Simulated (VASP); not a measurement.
Level of theory: PBE GGA, VASP's PBE PAW potentials (set 64) (plane waves; VASP).

The input files of a VASP run:

POSCAR:
```
ZrS2
1
    1.8021938745    -3.1214914025    -0.0000000000
    1.8021938745     3.1214914025     0.0000000000
    0.0000000000     0.0000000000     5.5650004993
Zr S
1 2
Direct
  0.0000000000   0.0000000000   0.0000000000
  0.3333330000   0.6666670000   0.2634970581
  0.6666670000   0.3333330000   0.7365029419
```

KPOINTS:
```
Automatic
0
gamma
7 7 4
```

**INCAR**
```
! general
SYSTEM  = ZrS2
PREC    = Accurate
ENCUT   = 500
LREAL   = .False.
LASPH   = .True.

! electronic loop
EDIFF   = 1E-6
NELM    = 100
ALGO    = Normal
LMAXMIX = 4

! smearing
ISMEAR  = 0
SIGMA   = 0.05

! functional
GGA     = PE

! ions
IBRION  = 2
NSW     = 40
ISIF    = 3
EDIFFG  = -0.02
PSTRESS = 50

! output
LWAVE   = .False.
LCHARG  = .False.
```

POTCAR, in this order: Zr_sv S (PBE.64 set). Program: vasp_std.

Output of the run:

OUTCAR:
```
 ion  position               nearest neighbor table
   1  0.000  0.000  0.000-   2 2.55   3 2.55   3 2.55   2 2.55   3 2.55   2 2.55
   2  0.333  0.667  0.263-   1 2.55   1 2.55   1 2.55
   3  0.667  0.333  0.737-   1 2.55   1 2.55   1 2.55
  LATTYP: Found a hexagonal cell.
 ALAT       =     3.6043877895
 C/A-ratio  =     1.5439516568
 Subroutine PRICEL returns:
 Original cell was already a primitive cell.
 Subroutine GETGRP returns: Found 12 space group operations
The static configuration has the point symmetry D_3d.
The dynamic configuration has the point symmetry D_3d.
 Subroutine INISYM returns: Found 12 space group operations
 Subroutine IBZKPT returns following result:
 Found     28 irreducible k-points:

 Following reciprocal coordinates:
            Coordinates               Weight
  0.000000  0.000000  0.000000      1.000000
  0.142857 -0.000000  0.000000      6.000000
  0.285714 -0.000000  0.000000      6.000000
  0.428571 -0.000000  0.000000      6.000000
  0.142857  0.142857  0.000000      6.000000
  0.285714  0.142857  0.000000     12.000000
  0.428571  0.142857  0.000000      6.000000
...
```

OSZICAR:
```
       N       E                     dE             d eps       ncg     rms          rms(c)
DAV:   1     0.168800537445E+03    0.16880E+03   -0.12204E+04   896   0.136E+03
DAV:   2    -0.141665738620E+02   -0.18297E+03   -0.18075E+03  1192   0.313E+02
DAV:   3    -0.230028666805E+02   -0.88363E+01   -0.88208E+01  1464   0.664E+01
DAV:   4    -0.232488447636E+02   -0.24598E+00   -0.24593E+00  1336   0.931E+00
DAV:   5    -0.232535861206E+02   -0.47414E-02   -0.47413E-02  1384   0.106E+00    0.177E+01
DAV:   6    -0.213465048332E+02    0.19071E+01   -0.82694E+00  1056   0.162E+01    0.887E+00
DAV:   7    -0.212850970683E+02    0.61408E-01   -0.66495E-01  1384   0.491E+00    0.392E+00
DAV:   8    -0.212915579191E+02   -0.64609E-02   -0.81119E-02  1264   0.195E+00    0.897E-01
DAV:   9    -0.212919831000E+02   -0.42518E-03   -0.10507E-02  1136   0.759E-01    0.434E-01
DAV:  10    -0.212922623507E+02   -0.27925E-03   -0.16762E-03  1432   0.319E-01    0.195E-01
DAV:  11    -0.212922163384E+02    0.46012E-04   -0.14661E-04  1208   0.894E-02    0.498E-02
DAV:  12    -0.212922433439E+02   -0.27005E-04   -0.61472E-05  1104   0.585E-02    0.255E-02
DAV:  13    -0.212922419628E+02    0.13811E-05   -0.34998E-06  1088   0.109E-02    0.127E-02
DAV:  14    -0.212922419975E+02   -0.34630E-07   -0.92836E-07   808   0.613E-03
   1 F= -.19338270E+02 E0= -.19338270E+02  d E =-.193383E+02
```

OUTCAR:
```
------------------------ aborting loop because EDIFF is reached ----------------------------------------
  FORCE on cell =-STRESS in cart. coord.  units (eV):
  Direction    XX          YY          ZZ          XY          YZ          ZX
  --------------------------------------------------------------------------------------
  Total        1.9074735      1.9074736      1.9510166      0.0000000      0.0000000     -0.0000000
  in kB       48.8101610     48.8101624     49.9243823      0.0000000      0.0000000     -0.0000000
  external PRESSURE =      -0.8184314 kB  Pullay stress =      50.0000000 kB
  volume of cell :       62.61
      direct lattice vectors                 reciprocal lattice vectors
     1.802193874 -3.121491402  0.000000000     0.277439629 -0.160179842  0.000000000
     1.802193874  3.121491402  0.000000000     0.277439629  0.160179842  0.000000000
     0.000000000  0.000000000  5.565000499     0.000000000  0.000000000  0.179694503
 POSITION                                       TOTAL-FORCE (eV/Angst)
 -----------------------------------------------------------------------------------
      0.00000      0.00000      0.00000        -0.000000     -0.000000      0.000000
      1.80219      1.04050      1.46636         0.000000      0.000000     -0.018304
      1.80219     -1.04050      4.09864        -0.000000     -0.000000      0.018304
 -----------------------------------------------------------------------------------
    total drift:                               -0.000000      0.000000      0.000000
  FREE ENERGIE OF THE ION-ELECTRON SYSTEM (eV)
  ---------------------------------------------------
  free  energy   TOTEN  =       -21.2922419975 eV

  energy  without entropy=      -21.2922419975  energy(sigma->0) =      -21.29224200
  enthalpy is  TOTEN    =       -19.3382702608 eV   P V=        1.9539717367

 reached required accuracy - stopping structural energy minimisation
```
(Selected blocks of OUTCAR.)

Without a dispersion term in the relaxation, distances and binding between the weakly bound layers, chains or molecules are unreliable, and so is what depends on them.

The compound is ZrS2 in the 1T layered structure. It was relaxed first under an external pressure of 5 GPa.
